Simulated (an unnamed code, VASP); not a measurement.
# F (F2) in two plane-wave programs

Aim: how closely do two programs agree when they are given the same cell, functional and k mesh? The structure shown is the end of the VASP relaxation below.

Main program and level: unnamed code; plane waves, with VASP 6.6.1 beside it; single point at PBEsol.

## Step 1: Starting point

The cell holds 2 atoms: 2 F. Its edges and angles: a = 11.000 Å, b = 11.500 Å, c = 14.000 Å, α = 90.0°, β = 90.0°, γ = 90.0°. Vacuum lies along a, b and c.

As a file:

```cif
data_structure
_symmetry_space_group_name_H-M 'P 1'
_symmetry_Int_Tables_number 1
_cell_length_a 11.0000
_cell_length_b 11.5000
_cell_length_c 14.0000
_cell_angle_alpha 90.000
_cell_angle_beta 90.000
_cell_angle_gamma 90.000
_cell_volume 1771.00
loop_
_atom_site_label
_atom_site_type_symbol
_atom_site_fract_x
_atom_site_fract_y
_atom_site_fract_z
_atom_site_occupancy
F1 F 0.50000 0.50000 0.44970 1
F2 F 0.50000 0.50000 0.55030 1
```

## Step 2: VASP: relaxation, PBEsol

This run makes the geometry at which the two programs are then compared.

Lines of VASP's logs that name or quote its potential files are left out.

The input, INCAR:

```
SYSTEM = F
PREC = Normal
ENCUT = 400
EDIFF = 1E-05
NELM = 120
ISMEAR = 0
SIGMA = 0.01
LREAL = Auto
ALGO = Fast
GGA = PS
NBANDS = 13
LORBIT = 11
LWAVE = .FALSE.
LCHARG = .FALSE.
NCORE = 4
IBRION = 2
NSW = 20
ISIF = 2
EDIFFG = -0.03
POTIM = 0.4
MAXMIX = 40
ISYM = 0
```

The input, POSCAR:

```
F
1.0
   11.0000000000      0.0000000000      0.0000000000
    0.0000000000     11.5000000000      0.0000000000
    0.0000000000      0.0000000000     14.0000000000
F
2
Direct
    0.5000000000      0.5000000000      0.4496428600
    0.5000000000      0.5000000000      0.5503571400
```

The input, KPOINTS:

```
Automatic mesh
0
Gamma
1 1 1
0 0 0
```

Potentials, in the order of the species: F (PBE family, release 64).

Launch:

```bash
mpirun -np 4 vasp_gam
```

Numbers of over 12 decimals in the logs are rounded to 6 here.

Output:

```text
[banner, memory and clock lines left out]
running    4 mpi-ranks, on    1 nodes
 distrk:  each k-point on    4 cores,    1 groups
 distr:  one band on    4 cores,    1 groups

 POSCAR found type information on POSCAR F
 POSCAR found :  1 types and       2 ions
|                                                                             |
|               ----> ADVICE to this user running VASP <----                  |
|                                                                             |
|     You have a (more or less) 'small supercell' and for smaller cells       |
|     it is recommended to use the reciprocal-space projection scheme!        |
|     The real-space optimization is not efficient for small cells and it     |
|     is also less accurate ...                                               |
|     Therefore, set LREAL=.FALSE. in the INCAR file.                         |
|                                                                             |

|                                                                             |
|               ----> ADVICE to this user running VASP <----                  |
|                                                                             |
|     You enforced a specific xc type in the INCAR file but a different       |
|     [... a line on the potential file left out ...]
|     I HOPE YOU KNOW WHAT YOU ARE DOING!                                     |
|                                                                             |

 LDA part: xc-table for (Slater+PW92), standard interpolation
 POSCAR, INCAR and KPOINTS ok, starting setup
 FFT: planning ... GRIDC
 FFT: planning ... GRID_SOFT
 FFT: planning ... GRID
 WAVECAR not read
 entering main loop
       N       E                     dE             d eps       ncg     rms          rms(c)
DAV:   1     0.187404788922E+03    0.18740E+03   -0.29587E+03    34   0.491E+02
DAV:   2     0.581740913446E+02   -0.12923E+03   -0.12499E+03    52   0.973E+01
DAV:   3    -0.269629298316E+01   -0.60870E+02   -0.60539E+02    44   0.121E+02
DAV:   4    -0.473851293215E+01   -0.20422E+01   -0.20422E+01    34   0.289E+01
DAV:   5    -0.474175357722E+01   -0.32406E-02   -0.32395E-02    44   0.969E-01    0.796E+00
RMM:   6    -0.398478003516E+01    0.75697E+00   -0.26467E-01    26   0.443E+00    0.443E+00
RMM:   7    -0.381729021943E+01    0.16749E+00   -0.35585E-01    26   0.539E+00    0.509E-01
RMM:   8    -0.381352349306E+01    0.37667E-02   -0.19842E-02    26   0.134E+00    0.730E-02
RMM:   9    -0.381405037878E+01   -0.52689E-03   -0.16908E-03    26   0.362E-01    0.436E-02
RMM:  10    -0.381449327238E+01   -0.44289E-03   -0.35211E-04    26   0.164E-01    0.214E-02
RMM:  11    -0.381460661461E+01   -0.11334E-03   -0.58894E-05    25   0.583E-02    0.987E-03
RMM:  12    -0.381492689156E+01   -0.32028E-03   -0.85293E-05    25   0.648E-02    0.147E-02
RMM:  13    -0.381492436437E+01    0.25272E-05   -0.80028E-06    19   0.202E-02
   1 F= -.38149244E+01 E0= -.38149244E+01  d E =-.381492E+01
 curvature:   0.00 expect dE= 0.000E+00 dE for cont linesearch  0.000E+00
 trial: gam= 0.00000 g(F)=  0.246E-03 g(S)=  0.000E+00 ort = 0.000E+00 (trialstep = 0.100E+01)
 search vector abs. value=  0.246E-03
 bond charge predicted
       N       E                     dE             d eps       ncg     rms          rms(c)
DAV:   1    -0.381491626281E+01    0.10629E-04   -0.74358E-02    36   0.239E+00    0.881E-02
RMM:   2    -0.381477000793E+01    0.14625E-03   -0.76842E-04    26   0.250E-01    0.593E-02
RMM:   3    -0.381489980899E+01   -0.12980E-03   -0.41262E-04    26   0.174E-01    0.232E-02
RMM:   4    -0.381500542572E+01   -0.10562E-03   -0.26815E-05    22   0.421E-02    0.135E-02
RMM:   5    -0.381502215130E+01   -0.16726E-04   -0.58455E-06    19   0.198E-02    0.693E-03
RMM:   6    -0.381503055246E+01   -0.84012E-05   -0.71664E-06    19   0.205E-02
   2 F= -.38150306E+01 E0= -.38150306E+01  d E =-.106188E-03
 trial-energy change:   -0.000106  1 .order    0.000120   -0.000246    0.000487
 step:   0.3359(harm=  0.3359)  dis= 0.00073  next Energy=    -3.814966 (dE=-0.414E-04)
 bond charge predicted
       N       E                     dE             d eps       ncg     rms          rms(c)
DAV:   1    -0.381516753140E+01   -0.14538E-03   -0.32794E-02    26   0.159E+00    0.570E-02
RMM:   2    -0.381513213480E+01    0.35397E-04   -0.37494E-04    26   0.180E-01    0.766E-03
RMM:   3    -0.381516151313E+01   -0.29378E-04   -0.24010E-05    21   0.456E-02    0.215E-03
RMM:   4    -0.381517231383E+01   -0.10801E-04   -0.22878E-06    19   0.132E-02    0.467E-04
RMM:   5    -0.381518360515E+01   -0.11291E-04   -0.22167E-07    13   0.489E-03    0.471E-04
RMM:   6    -0.381518828981E+01   -0.46847E-05   -0.35650E-07    15   0.487E-03
   3 F= -.38151883E+01 E0= -.38151883E+01  d E =-.263925E-03
 curvature:  -0.17 expect dE=-0.130E-06 dE for cont linesearch -0.130E-06
 trial: gam=-0.05297 g(F)=  0.776E-06 g(S)=  0.000E+00 ort = 0.138E-04 (trialstep = 0.867E+00)
 search vector abs. value=  0.254E-08
 reached required accuracy - stopping structural energy minimisation
```

From OUTCAR (step 2):

```text
ion  position               nearest neighbor table
   1  0.500  0.500  0.450-   2 1.41
   2  0.500  0.500  0.550-   1 1.41

 Found      1 irreducible k-points:

   k-points           NKPTS =      1   k-points in BZ     NKDIM =      1   number of bands    NBANDS=     13

   dimension x,y,z NGX =    54 NGY =   56 NGZ =   70
   dimension x,y,z NGXF=   108 NGYF=  112 NGZF=  140

   ENCUT  =  400.0 eV  29.40 Ry    5.42 a.u.  17.94 18.75 22.83*2*pi/ulx,y,z

   NELECT =      14.0000    total number of electrons

 k-points in reciprocal lattice and weights: Automatic mesh
   0.00000000  0.00000000  0.00000000       1.000

 average (electrostatic) potential at core
       1 -87.8395       2 -87.8395

 E-fermi :  -9.2552

 k-point     1 :       0.0000    0.0000    0.0000
  band No.  band energies     occupation
    ...
      3     -15.4810      2.00000
      4     -12.7872      2.00000
      5     -12.7856      2.00000
      6      -9.3267      2.00000
      7      -9.3251      2.00000
      8      -5.8617      0.00000
      9      -0.2382      0.00000
     10       0.5204      0.00000
     11       0.6197      0.00000
     12       0.9465      0.00000
    ...

  Total       -2.9043978     -2.8369662     -1.8186330     -0.0000001     -0.0000010      0.0000005
  in kB       -2.6275327     -2.5665290     -1.6452696     -0.0000001     -0.0000009      0.0000004
  external PRESSURE =      -2.2797771 kB  Pullay stress =       0.0000000 kB

  energy-cutoff  :      400.00
  volume of cell :     1771.00
      direct lattice vectors                 reciprocal lattice vectors
    11.000000000  0.000000000  0.000000000     0.090909091  0.000000000  0.000000000
     0.000000000 11.500000000  0.000000000     0.000000000  0.086956522  0.000000000
     0.000000000  0.000000000 14.000000000     0.000000000  0.000000000  0.071428571

 POSITION                                       TOTAL-FORCE (eV/Angst)
 -----------------------------------------------------------------------------------
      5.50000      5.75000      6.29573         0.000000     -0.000001      0.003170
      5.50000      5.75000      7.70427        -0.000000      0.000001     -0.003170
 -----------------------------------------------------------------------------------
    total drift:                                0.000000     -0.000000     -0.000022

  FREE ENERGIE OF THE ION-ELECTRON SYSTEM (eV)
  ---------------------------------------------------
  free  energy   TOTEN  =        -3.8151882898 eV

  energy  without entropy=       -3.8151882898  energy(sigma->0) =       -3.81518829

 reached required accuracy - stopping structural energy minimisation

 total charge
# of ion       s       p       d       tot
------------------------------------------
    1        1.799   4.135   0.000   5.934
    2        1.799   4.135   0.000   5.934
--------------------------------------------------
tot          3.597   8.271   0.000  11.868
```

## Step 3: unnamed code: single point, PBEsol

The unnamed code runs on its default PAW (the set named soft_2) files.

The same cell, functional, mesh and smearing now go to the unnamed code, which takes its cutoff from its data sets.

The input, input.yaml:

```yaml
crystal:
  lattice:
    - [11.0, 0.0, 0.0]
    - [0.0, 11.5, 0.0]
    - [0.0, 0.0, 14.0]
  atoms:
    - { symbol: F, position: [0.49999999, 0.50000001, 0.44969516] }
    - { symbol: F, position: [0.50000001, 0.49999999, 0.55030484] }
hamiltonian:
  xc: pbesol
  pseudopotentials: { kind: paw }
kpoints:
  mp_grid: { grid: [1, 1, 1] }
scf:
  occupations: { method: gaussian, width: 0.01 }
  n_extra_bands: 4
output:
  forces: true
  eigenvalues: true
```

Launch:

```bash
dft run input.yaml --threads 4 --pin off --max-ram 18432MiB --backend cpu --events-out ev --progress --plain --runs-dir out
```

Output:

```text
scf.n_extra_bands = 4 over 7 filled bands (N_el = 14.0): the run solves 11 bands
Engine: dft, aarch64-unknown-linux-gnu
Pseudopotentials: kind: paw
Pseudopotential: F, paw, valence charge 7, recommended cutoff 420 eV (normal), F.paw
Functional definition: PBEsol
  exchange = pbesol_x
  correlation = pbesol_c
Crystal: 2 atoms, lattice volume = 1771.000 Å³
Basis set: ecut = 420 eV, 34701 PW (Γ), exchange–correlation on 150×160×192 points (8 copies of the dense FFT grid, shifted against one another)
Bands: 11, of which v1, the nominal top of the filled ones, is band 7 counted from 1 (6 counted from 0)
Symmetry: 8 space group operations
Space group: Pmmm (ITA 47), of the structure as read, at distance tolerance 1.2e-4 Å
k-points: 1
Non-local potential: F, projectors of the file, l = 0: 2, l = 1: 2, l = 2: 1
PAW form: soft (Blöchl's): semilocal exchange-correlation on the pseudo side does not see the compensation charge
PAW frozen core: F, regenerated for the run's functional, and the local potential with it (the file was generated under x = pbe(κ = 0.804, μ = 0.219515), c = pbe(β = 0.066725))
PAW one-centre angular grid: F, 110 points (default); XC on 64 Gauss nodes
Initial density: superposition of atomic densities (neutral atoms: chi_scale 0, normalization atom), corrected by the library's trained network
Initial wavefunctions: pseudopotential atomic-orbital guess
Functional: x = pbesol(κ = 0.804, μ = 0.123457), c = pbesol(β = 0.046)
SCF iter   1: F=—  HF=-1595.286485 eV  |F-HF|=—  |Δ(HF+E_count)|=         —  Δρ=1.02e-3  dr2=7.27e-3  ethr=1.77e-3  ⟨swp⟩=5.0  Hψ=70  notcnv=0
preconditioner: auto → Resta (q_TF=auto, 1.218 Å⁻¹)  ε∞=1.1  [insulator: Δε(μ)=3.594 eV  Ē_g=10.576 eV  σ=0.010 eV  W_gap=1.00  n_scr=52 (ndim 8)  ℏωp=2.8 eV  f_vac=0.958  D(μ)=0.00/eV (n_scr^D=0)  ε∞_Penn≈1.1  vacuum switching on, ρ_ref=8.1e-3 e/Å³]
SCF iter   2: F=—  HF=-1595.284393 eV  |F-HF|=—  |Δ(HF+E_count)|=   2.09e-3  Δρ=1.48e-4  dr2=1.33e-4  ethr=5.19e-5  ⟨swp⟩=3.0  Hψ=40  notcnv=0
SCF iter   3: F=—  HF=-1595.284650 eV  |F-HF|=—  |Δ(HF+E_count)|=   2.57e-4  Δρ=8.35e-5  dr2=2.68e-5  ethr=9.52e-7  ⟨swp⟩=5.0  Hψ=25  notcnv=0
SCF iter   4: F=—  HF=-1595.284793 eV  |F-HF|=—  |Δ(HF+E_count)|=   1.43e-4  Δρ=7.85e-6  dr2=3.21e-7  ethr=1.91e-7  ⟨swp⟩=5.0  Hψ=27  notcnv=0
iter 5 did not close the SCF: its close was put off for the readings that it lacked (scf_convergence_deferred on its scf_iter line)
SCF iter   5: F=-1595.284799 eV  HF=-1595.284799 eV  |F-HF|=2.68e-7  |Δ(HF+E_count)|=   5.82e-6  Δρ=1.49e-6  dr2=6.83e-9  ethr=2.29e-9  ⟨swp⟩=2.0  Hψ=20  notcnv=0
SCF iter   6: F=-1595.284799 eV  HF=-1595.284799 eV  |F-HF|=4.14e-10  |Δ(HF+E_count)|=   2.68e-7  Δρ=1.18e-7  dr2=8.25e-11  ethr=4.88e-11  ⟨swp⟩=6.0  Hψ=54  notcnv=0
SCF 1 converged in 6 iterations: F = -1595.284799 eV  dr2 = 8.25e-11
  greatest PAW one-centre occupation: 0.938 electrons in one spin orbital (limit 2), on the F atom at site 1 (counted from 0), in its partial waves of l = 0
SCF converged after 6 iterations
Free energy (F): -1595.284799 eV
Harris-Foulkes:  -1595.284799 eV  (|F-HF|=4.14e-10)
Internal energy: -1595.284799 eV  (E = F + TS)
E sigma→0 (E₀):  -1595.284799 eV
Fermi energy:    -7.467250 eV
--- Per-component energies (eV) ---
  E_band       = -241.310419
  E_kinetic    = 403.096422
  E_local      = -3102.417794  (includes V_loc(G=0)·N_el)
  E_nonlocal   = 147.503496
  E_hartree    = 1318.194722
  E_xc         = -153.564429
  E_vxc        = -197.775134  (∫ρ·V_xc dr)
  E_paw        = -384.504913  (= ΣΔE_a)
  E_vpaw       = -128.111230  (= ΣTr[D̂ρ^β])
  E_aug_tail   = 0.004004  (compensation charges beyond the density's cutoff)
  E_ewald      = 176.318809
  E_core_change = 0.084885  (= ΣΔE_core)
  E_smearing   = -0.000000  (= −TS)
  E_closure    = 0.000000  (closes the sum)
  Σ components = -1595.284799   (vs F -1595.284799, Δ=0.00e0)
--- Forces (eV/Å), atoms counted from 1 ---
  atom   1  F      0.00000000     0.00000000     0.38021876
  atom   2  F      0.00000000     0.00000000    -0.38021876
  max |Σ_I F_I| component: 0.00e0 eV/Å
--- Band table (eV) ---
  k-point 0: bands = [... 3 lower, -12.7262, -12.7261, -9.2651, -9.2649, -5.6696, -0.1837, 0.6059, 0.6545]
```

Wall time 1.6 s (4 threads of Arm Neoverse V2, shared host); peak memory 0.8 GiB; 4.3 s of CPU time.

Reading the cycles: dr2 is the Hartree energy of the density residual (eV), the measure of convergence; HF is the Harris–Foulkes estimate of the energy, which meets the free energy F at convergence.

## Step 4: Side by side

Known differences besides the PAW data sets themselves: the cutoff is 420 eV in the unnamed code and 400 eV in VASP (PREC = Normal, projectors in real space); the unnamed code makes its cores anew for this functional, VASP keeps those of its PBE data sets; VASP leaves aspherical gradient terms in its spheres out (LASPH is not set), the unnamed code keeps them. Total energies have different zeros and are not compared.

Compared:

| quantity | unnamed code | VASP | difference |
| --- | --- | --- | --- |
| gap on the k mesh (eV) | 3.595 | 3.463 | +0.132 |

At this near-relaxed geometry the largest component of a force difference is 377 meV/Å.

## Step 5: What moves the difference

The difference is large enough to ask for its cause, so further runs change the set-up of one program at a time, as the table lists.

| run | r.m.s. force difference (meV/Å) |
| --- | --- |
| as above | 218 |
| cores kept as stored, as VASP does, whose cores stay as stored | 211 |
| unnamed code's larger PAW set (cutoff 1300 eV) | 244 |
| norm-conserving potentials (cutoff 1143 eV) | 211 |

Wall times of the further runs, in the table's order: the unnamed code 1.4 s, the unnamed code 5.9 s and the unnamed code 4.6 s, on 4 threads of Arm Neoverse V2, shared host.

## Step 6: Summary of results

```yaml
r_m_s_force_difference_single_point_pbesol: 218 meV/Å
difference_in_gap_on_the_k_mesh_single_point_pbesol: 0.13 eV
```

The r.m.s. force difference is 218 meV/Å (single point, PBEsol), beyond the 12 meV/Å picked in this series as the mark of a large difference. Also far apart in the single point, PBEsol pair: the difference in gap on the k mesh, 0.13 eV. For single point, PBEsol: no further run halves the r.m.s. force difference; only the unnamed code's side was varied, and the unnamed code's runs with other potentials lie closer to each other than to VASP, which for this quantity points to VASP's side; this was not tested here. Differences of this kind measure data sets and numerical settings, not the functional's error against experiment.

[Lines on the potential files, build, host, timing and source positions are cut from VASP's logs without a mark.]

[Logs are printed without paths, hosts, clocks, repeated set-up lines and the standing remarks that a program may print on its own settings, such as how far it seeks lower states.]

[Hosts, paths, dates, database ids (printed as entryN), source tags and the programs' standing remarks are cut or masked in the printed files.]
